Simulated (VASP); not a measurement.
# K2TeCl6 (Fm-3m) in VASP: single point with r2SCAN

Aim: the single point of K2TeCl6 with r2SCAN.

Everything below comes from runs of VASP 6.6.1. Logs are shortened: lines on timing, memory, paths and dates and some standing lists are left out, and cuts for length are marked.

## (1) The cell of the first run

The structure is cubic, space group Fm-3m (No. 225). Conventional cell: a = 10.388 Å, b = 10.388 Å, c = 10.388 Å, α = 90.00°, β = 90.00°, γ = 90.00°. Within 4.8 Å of K (site symmetry -43m) lie 12 Cl at 3.67 Å and 4 Te at 4.50 Å. Within 3.4 Å of Te (site symmetry m-3m) lie 6 Cl at 2.56 Å. Cl (site symmetry 4mm) has 1 Te at 2.56 Å within 3.4 Å.

## (2) Single point, r2SCAN

Contents of POSCAR:

```
K2TeCl6
1.0
    0.0000000000      5.1937590000      5.1937590000
    5.1937590000      0.0000000000      5.1937590000
    5.1937590000      5.1937590000      0.0000000000
K Te Cl
2 1 6
Direct
    0.2500000000      0.2500000000      0.2500000000
    0.7500000000      0.7500000000      0.7500000000
    0.0000000000      0.0000000000      0.0000000000
    0.7532000000      0.2468000000      0.2468000000
    0.2468000000      0.7532000000      0.2468000000
    0.2468000000      0.7532000000      0.7532000000
    0.7532000000      0.2468000000      0.7532000000
    0.2468000000      0.2468000000      0.7532000000
    0.7532000000      0.7532000000      0.2468000000
```

Contents of INCAR.step1:

```
SYSTEM = K2TeCl6
ALGO = Normal
EDIFF = 1E-4
ENCUT = 520
GGA = PE
ISMEAR = 0
LASPH = .True.
LCHARG = .False.
LREAL = .False.
LWAVE = .True.
NBANDS = 43
NELM = 60
PREC = Accurate
SIGMA = 0.0409
```

Contents of INCAR.step2:

```
SYSTEM = K2TeCl6
ALGO = Normal
EDIFF = 1E-6
ENCUT = 520
ISIF = 2
ISMEAR = 0
ISTART = 1
LASPH = .True.
LCHARG = .True.
LELF = .True.
LMIXTAU = .True.
LREAL = .False.
LVHAR = .True.
LWAVE = .False.
METAGGA = R2SCAN
NBANDS = 43
NELM = 60
PREC = Accurate
SIGMA = 0.0409
```

Contents of KPOINTS:

```
k-points
0
Gamma
  5 5 5
  0 0 0
```

Potentials or basis: VASP PAW PBE potentials, release 64 (K_sv, Te, Cl).

Started as:

```bash
> cat potpaw_PBE.64/K_sv/POTCAR potpaw_PBE.64/Te/POTCAR potpaw_PBE.64/Cl/POTCAR > POTCAR
> cp INCAR.step1 INCAR
> mpirun -np 1 vasp_std > vasp.out
> cp INCAR.step2 INCAR
> mpirun -np 1 vasp_std > vasp.out
```

OUTCAR:

```text
SYSTEM = K2TeCl6
   EDIFF = 1E-6
   ENCUT = 520
   ISIF = 2
   ISMEAR = 0
   ISTART = 1
   LASPH = .True.
   LREAL = .False.
   METAGGA = R2SCAN
   NELM = 60
   PREC = Accurate

 ion  position               nearest neighbor table
   1  0.250  0.250  0.250-
   2  0.750  0.750  0.750-
   3  0.000  0.000  0.000-   4 2.56   5 2.56   6 2.56   7 2.56   8 2.56   9 2.56
   4  0.753  0.247  0.247-   3 2.56
   5  0.247  0.753  0.247-   3 2.56
   6  0.247  0.753  0.753-   3 2.56
   7  0.753  0.247  0.753-   3 2.56
   8  0.247  0.247  0.753-   3 2.56
   9  0.753  0.753  0.247-   3 2.56

  LATTYP: Found a face centered cubic cell.
 ALAT       =    10.3875180000

  Lattice vectors:

 A1 = (   0.0000000000,   5.1937590000,   5.1937590000)
 A2 = (   5.1937590000,   0.0000000000,   5.1937590000)
 A3 = (   5.1937590000,   5.1937590000,   0.0000000000)

Analysis of symmetry for initial positions (statically):
=====================================================================
 Subroutine PRICEL returns:
 Original cell was already a primitive cell.

 Routine SETGRP: Setting up the symmetry group for a
 face centered cubic supercell.

 Subroutine GETGRP returns: Found 48 space group operations
 (whereof 48 operations were pure point group operations)
 out of a pool of 48 trial point group operations.

The static configuration has the point symmetry O_h .

Analysis of symmetry for dynamics (positions and initial velocities):
=====================================================================
 Subroutine PRICEL returns:
 Original cell was already a primitive cell.

 Routine SETGRP: Setting up the symmetry group for a
 face centered cubic supercell.

 Subroutine GETGRP returns: Found 48 space group operations
 (whereof 48 operations were pure point group operations)
 out of a pool of 48 trial point group operations.

The dynamic configuration has the point symmetry O_h .

 Subroutine INISYM returns: Found 48 space group operations
 (whereof 48 operations are pure point group operations),
 and found     1 'primitive' translations

----------------------------------------------------------------------------------------

                                     Primitive cell

  volume of cell :     280.2047

  direct lattice vectors                    reciprocal lattice vectors
     0.000000000  5.193759000  5.193759000    -0.096269388  0.096269388  0.096269388
     5.193759000  0.000000000  5.193759000     0.096269388 -0.096269388  0.096269388
     5.193759000  5.193759000  0.000000000     0.096269388  0.096269388 -0.096269388

  length of vectors
     7.345084417  7.345084417  7.345084417     0.166743471  0.166743471  0.166743471

  position of ions in fractional coordinates (direct lattice)
     0.250000000  0.250000000  0.250000000
     0.750000000  0.750000000  0.750000000
     0.000000000  0.000000000  0.000000000
     0.753200000  0.246800000  0.246800000
     0.246800000  0.753200000  0.246800000
     0.246800000  0.753200000  0.753200000
     0.753200000  0.246800000  0.753200000
     0.246800000  0.246800000  0.753200000
     0.753200000  0.753200000  0.246800000

  ion indices of the primitive-cell ions
   primitive index   ion index
                 1           1
                 2           2
                 3           3
                 4           4
                 5           5
                 6           6
                 7           7
                 8           8
                 9           9

----------------------------------------------------------------------------------------

 KPOINTS: k-points

Automatic generation of k-mesh.
 Grid dimensions read from file:
 generate k-points for:    5    5    5

 Generating k-lattice:

  Cartesian coordinates                     Fractional coordinates (reciprocal lattice)
    -0.019253878  0.019253878  0.019253878     0.200000000  0.000000000  0.000000000
     0.019253878 -0.019253878  0.019253878     0.000000000  0.200000000  0.000000000
     0.019253878  0.019253878 -0.019253878     0.000000000  0.000000000  0.200000000

  Length of vectors
     0.033348694  0.033348694  0.033348694

  Shift w.r.t. Gamma in fractional coordinates (k-lattice)
     0.000000000  0.000000000  0.000000000

 Subroutine IBZKPT returns following result:
 ===========================================

 Found     10 irreducible k-points:

 Following reciprocal coordinates:
            Coordinates               Weight
  0.000000  0.000000  0.000000      1.000000
  0.200000  0.000000  0.000000      8.000000
  0.400000  0.000000  0.000000      8.000000
  0.200000  0.200000  0.000000      6.000000
  0.400000  0.200000  0.000000     24.000000
 -0.400000  0.200000  0.000000     24.000000
 -0.200000  0.200000  0.000000     12.000000
  0.400000  0.400000  0.000000      6.000000
 -0.400000  0.400000  0.000000     12.000000
 -0.400000  0.400000  0.200000     24.000000
   k-points           NKPTS =     10   k-points in BZ     NKDIM =     10   number of bands    NBANDS=     43
   number of dos      NEDOS =    301   number of ions     NIONS =      9
   total plane-waves  NPLWV = 175616
   dimension x,y,z NGX =    56 NGY =   56 NGZ =   56
   dimension x,y,z NGXF=   112 NGYF=  112 NGZF=  112
   ions per type =               2   1   6
   NGX,Y,Z   is equivalent  to a cutoff of  12.67, 12.67, 12.67 a.u.
   NGXF,Y,Z  is equivalent  to a cutoff of  25.35, 25.35, 25.35 a.u.
 SYSTEM =  K2TeCl6
   PREC   = accura    normal or accurate (medium, high low for compatibility)
   ISTART =      1    job   : 0-new  1-cont  2-samecut
   ICHARG =      0    charge: 1-file 2-atom 10-const
   ISPIN  =      1    spin polarized calculation?
   LNONCOLLINEAR =      F non collinear calculations
   LSORBIT =      F    spin-orbit coupling
   LASPH  =      T    aspherical Exc in radial PAW
   ENCUT  =  520.0 eV  38.22 Ry    6.18 a.u.  13.66 13.66 13.66*2*pi/ulx,y,z
   NELM   =     60;   NELMIN=  2; NELMDL=  0     # of ELM steps
   EDIFF  = 0.1E-05   stopping-criterion for ELM
   LREAL  =      F    real-space projection
   EDIFFG = 0.1E-04   stopping-criterion for IOM
   NSW    =      0    number of steps for IOM
   IBRION =     -1    ionic relax: 0-MD 1-quasi-New 2-CG
   NFREE  =      0    steps in history (QN), initial steepest desc. (CG)
   ISIF   =      2    stress and relaxation
   ISYM   =      2    0-nonsym 1-usesym 2-fastsym
   POTIM  = 0.5000    time-step for ionic-motion
   TEBEG  =    0.0;   TEEND  =   0.0 temperature during run
   PSTRESS=    0.0 pullay stress
   NELECT =      66.0000    total number of electrons
   NUPDOWN=      -1.0000    fix difference up-down
   EMIN   =  10.00;   EMAX   =-10.00  energy-range for DOS
   EFERMI =   0.00;   METHOD = LEGACY
   ISMEAR =     0;   SIGMA  =   0.04  broadening in eV -4-tet -1-fermi 0-gaus
   EFERMI_NEDOS =   21; number of points for ismear=-14 and -15
   IALGO  =     38    algorithm
   IMIX   =      4    mixing-type and parameters
     AMIX     =   0.40;   BMIX     =  1.00
     AMIX_MAG =   1.60;   BMIX_MAG =  1.00
  volume/ion in A,a.u.               =      31.13       210.10
  Fermi-wavevector in a.u.,A,eV,Ry     =   1.011031  1.910571 13.907646  1.022183
  Thomas-Fermi vector in A             =   2.144056
   LORBIT       =      0    0 simple, 1 ext, 2 COOP (PROOUT), +10 PAW based schemes
   METAGGA = R2SCAN    functional components
   LHFCALC =     F    Hartree Fock is set to
   AEXX    =    0.0000 exact exchange contribution
   IVDW    =     0    specifies the selected vdW correction
   LEPSILON=     F    determine dielectric tensor
   LRPA    =     F    only Hartree local field effects (RPA)
 non-spin polarized calculation
 Gauss-broadening in eV      SIGMA  =   0.04
  energy-cutoff  :      520.00
  volume of cell :      280.20
 maximum number of plane-waves:      7631
   NGX = 27   NGY = 27   NGZ = 27

 number of electron      65.9999991 magnetization

 Free energy of the ion-electron system (eV)
  ---------------------------------------------------
  ext. energy  EPLUGINS =         0.00000000
  ---------------------------------------------------
  free energy    TOTEN  =       -86.51712884 eV

  energy without entropy =      -86.51712884  energy(sigma->0) =      -86.51712884

 E-fermi :   0.1504     XC(G=0):  -8.0812

 val. band max:       -0.1023769528   @ k =  -0.4000   0.4000   0.0000
 cond. band min:       2.7424826470   @ k =   0.4000   0.0000   0.0000
 fundamental gap:      2.8448595999
 Fermi energy:         0.1503510645

 k-point     1 :       0.0000    0.0000    0.0000
  band No.  band energies     occupation
      1     -30.2227      2.00000
      2     -30.2218      2.00000
      3     -15.8255      2.00000
      4     -14.6523      2.00000
      5     -14.6523      2.00000
      6     -14.6523      2.00000
[... 35 lines left out ...]
     42       7.3983      0.00000
     43       7.3983      0.00000

 k-point     2 :       0.2000    0.0000    0.0000
  band No.  band energies     occupation
      1     -30.2226      2.00000
      2     -30.2219      2.00000
      3     -15.8037      2.00000
      4     -14.7013      2.00000
      5     -14.6370      2.00000
      6     -14.6370      2.00000
[... 35 lines left out ...]
     42       7.6122      0.00000
     43       7.6123      0.00000

 k-point     3 :       0.4000    0.0000    0.0000
  band No.  band energies     occupation
      1     -30.2224      2.00000
      2     -30.2221      2.00000
      3     -15.7649      2.00000
      4     -14.7826      2.00000
      5     -14.6067      2.00000
      6     -14.6067      2.00000
[... 275 lines left out ...]
      6     -14.6528      2.00000
[... 35 lines left out ...]
     42       8.2814      0.00000
     43       8.3263      0.00000

 k-point    10 :      -0.4000    0.4000    0.2000
  band No.  band energies     occupation
      1     -30.2223      2.00000
      2     -30.2222      2.00000
      3     -15.7423      2.00000
      4     -14.7306      2.00000
      5     -14.6689      2.00000
      6     -14.6385      2.00000
[... 35 lines left out ...]
     42       8.1709      0.00000
     43       8.3973      0.00000

------------------------ aborting loop because EDIFF is reached ----------------------------------------

  FORCE on cell =-STRESS in cart. coord.  units (eV):
  Direction    XX          YY          ZZ          XY          YZ          ZX
  --------------------------------------------------------------------------------------
  -------------------------------------------------------------------------------------
  Total       -2.0339696     -2.0339696     -2.0339696      0.0000000     -0.0000000      0.0000000
  in kB      -11.6299985    -11.6299985    -11.6299985      0.0000000     -0.0000000      0.0000000
  external PRESSURE =     -11.6299985 kB  Pullay stress =       0.0000000 kB

 VOLUME and BASIS-vectors are now :
 -----------------------------------------------------------------------------
  energy-cutoff  :      520.00
  volume of cell :      280.20
      direct lattice vectors                 reciprocal lattice vectors
     0.000000000  5.193759000  5.193759000    -0.096269388  0.096269388  0.096269388
     5.193759000  0.000000000  5.193759000     0.096269388 -0.096269388  0.096269388
     5.193759000  5.193759000  0.000000000     0.096269388  0.096269388 -0.096269388

 POSITION                                       TOTAL-FORCE (eV/Angst)
 -----------------------------------------------------------------------------------
      2.59688      2.59688      2.59688         0.000000      0.000000     -0.000000
      7.79064      7.79064      7.79064         0.000000      0.000000     -0.000000
      0.00000      0.00000      0.00000        -0.000000     -0.000000     -0.000000
      2.56364      5.19376      5.19376        -0.136203     -0.000000     -0.000000
      5.19376      2.56364      5.19376        -0.000000     -0.136203     -0.000000
      7.82388      5.19376      5.19376         0.136203     -0.000000     -0.000000
      5.19376      7.82388      5.19376        -0.000000      0.136203     -0.000000
      5.19376      5.19376      2.56364        -0.000000     -0.000000     -0.136203
      5.19376      5.19376      7.82388        -0.000000     -0.000000      0.136203
 -----------------------------------------------------------------------------------
    total drift:                               -0.000000     -0.000000      0.000000

  FREE ENERGIE OF THE ION-ELECTRON SYSTEM (eV)
  ---------------------------------------------------
  free  energy   TOTEN  =       -86.5171288377 eV

  energy  without entropy=      -86.5171288377  energy(sigma->0) =      -86.51712884
```

Run time: 17 min. Hardware: 1 thread of AMD EPYC 7R43 (Zen 3), shared host; peak memory 0.45 GiB.

Results:

```
Free energy            : -86.5171 eV
Pressure               : -1.2 GPa
Largest force          : 0.136 eV/Å
Band gap on the k mesh : 2.84 eV (least direct gap 3.11 eV)
```

Forces in eV/Å, atoms in the order of the input:
```
K    0.000  0.000  0.000
K    0.000  0.000  0.000
Te   0.000  0.000  0.000
Cl  -0.136  0.000  0.000
Cl   0.000 -0.136  0.000
Cl   0.136  0.000  0.000
Cl   0.000  0.136  0.000
Cl   0.000  0.000 -0.136
Cl   0.000  0.000  0.136
```

Caveat: the PAW data sets were made with another functional, which shifts forces and pressure a little; spin-orbit coupling is left out, which moves the levels of the heavy elements; an odd mesh through Γ misses points on the zone boundary, where band edges can lie.
